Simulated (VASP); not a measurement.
A convergence study with VASP on ZrB₂ (AlB2 type): one setting is varied, all else stays as given below, so the limit is that of these other settings.

```
ZrB2
1.0
    1.58500    -2.74530     0.00000
    1.58500     2.74530     0.00000
    0.00000     0.00000     3.53000
Zr B
1 2
Direct
  0.00000   0.00000   0.00000
  0.33333   0.66667   0.50000
  0.66667   0.33333   0.50000
```

Calculation: PBE GGA, VASP's PBE PAW potentials (set 64) (plane waves; VASP 6.6.1). The tightest run used: 700 eV cut-off, 16×16×13 Monkhorst-Pack mesh, first-order Methfessel-Paxton smearing of 0.10 eV, potentials Zr_sv B.

The settings run are 1×1×1 mesh; 2×2×2 mesh; 3×3×2 mesh; 4×4×3 mesh; 5×5×4 mesh; 6×6×5 mesh; 7×7×6 mesh; 8×8×7 mesh; 9×9×8 mesh; 10×10×8 mesh; 11×11×9 mesh; 12×12×10 mesh; 13×13×11 mesh; 14×14×12 mesh; 15×15×12 mesh; 16×16×13 mesh. From which on does the energy per atom stay within 0.005 eV/atom of the tightest run?

From 6×6×5 mesh on: it is off by 0.0016 there and by no more than 0.005 in any finer run, while 5×5×4 mesh is off by 0.0097.
| setting | E (eV/atom) | pressure (GPa) | irreducible k-points | difference judged (eV/atom) |
|---|---|---|---|---|
| 1×1×1 mesh | -5.6206 | 25.69 | 1 | 2.7063 |
| 2×2×2 mesh | -8.4321 | 0.98 | 2 | 0.1052 |
| 3×3×2 mesh | -8.3504 | 0.19 | 3 | 0.0235 |
| 4×4×3 mesh | -8.3164 | 1.49 | 12 | 0.0105 |
| 5×5×4 mesh | -8.3173 | 1.24 | 10 | 0.0097 |
| 6×6×5 mesh | -8.3286 | 1.15 | 36 | 0.0016 |
| 7×7×6 mesh | -8.3268 | 1.12 | 24 | 0.0001 |
| 8×8×7 mesh | -8.3272 | 1.15 | 80 | 0.0003 |
| 9×9×8 mesh | -8.3252 | 1.19 | 48 | 0.0017 |
| 10×10×8 mesh | -8.3266 | 1.16 | 120 | 0.0003 |
| 11×11×9 mesh | -8.3280 | 1.14 | 80 | 0.0011 |
| 12×12×10 mesh | -8.3258 | 1.17 | 210 | 0.0011 |
| 13×13×11 mesh | -8.3274 | 1.15 | 126 | 0.0005 |
| 14×14×12 mesh | -8.3263 | 1.16 | 336 | 0.0006 |
| 15×15×12 mesh | -8.3262 | 1.16 | 162 | 0.0007 |
| 16×16×13 mesh | -8.3269 | 1.16 | 504 | 0.0000 |

Left out are rungs that failed or repeat a setting and relaxations that didn't move; long series are thinned to 24 rows.

The compound is ZrB2 in the AlB2 type structure. The cell was not relaxed at this level.
